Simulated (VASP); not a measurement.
OSZICAR of a VASP run on P (relaxed from the omega structure, space group P6/mmm):

**OSZICAR**
```
       N       E                     dE             d eps       ncg     rms          rms(c)
DAV:   1     0.350510606201E+02    0.35051E+02   -0.61104E+03  1540   0.107E+03
DAV:   2    -0.132572051018E+02   -0.48308E+02   -0.45092E+02  2113   0.160E+02
DAV:   3    -0.156357621314E+02   -0.23786E+01   -0.22417E+01  2012   0.330E+01
DAV:   4    -0.156795814684E+02   -0.43819E-01   -0.39862E-01  2056   0.418E+00
DAV:   5    -0.156812772244E+02   -0.16958E-02   -0.16973E-02  1956   0.478E-01    0.818E+00
DAV:   6    -0.156549205126E+02    0.26357E-01   -0.13463E-02  1851   0.794E-01    0.474E+00
DAV:   7    -0.156430406481E+02    0.11880E-01   -0.23514E-02  1764   0.104E+00    0.169E-01
DAV:   8    -0.156430209551E+02    0.19693E-04   -0.66572E-04  1899   0.212E-01    0.399E-02
DAV:   9    -0.156430233084E+02   -0.23534E-05   -0.14394E-05  2255   0.282E-02    0.163E-02
DAV:  10    -0.156430237008E+02   -0.39232E-06   -0.55054E-07  1944   0.611E-03    0.329E-03
DAV:  11    -0.156430236141E+02    0.86669E-07   -0.48445E-08  1216   0.172E-03
   1 F= -.15643024E+02 E0= -.15643093E+02  d E =0.209143E-03
```

**Question.** Which electronic solver shows in the log?

**Answer.** It is blocked Davidson (ALGO = Normal, or the opening steps of other solvers). The INCAR had ALGO = Normal.

**Question.** Can the final energy be trusted as converged?

**Answer.** Not fully. The electronic loop met its threshold, but VASP warned that the highest band is occupied at some k-points, so there are too few bands and the energy should be checked with a larger NBANDS. The run was made with EDIFF = 1E-7, NELM = 100 (PBEsol GGA, plane waves, VASP's PBE PAW potentials (set 64)).

The structure was generated: P was put into the omega type (P6/mmm), which need not be its known phase. After relaxation, this cell was compressed by 1% along each axis on purpose.
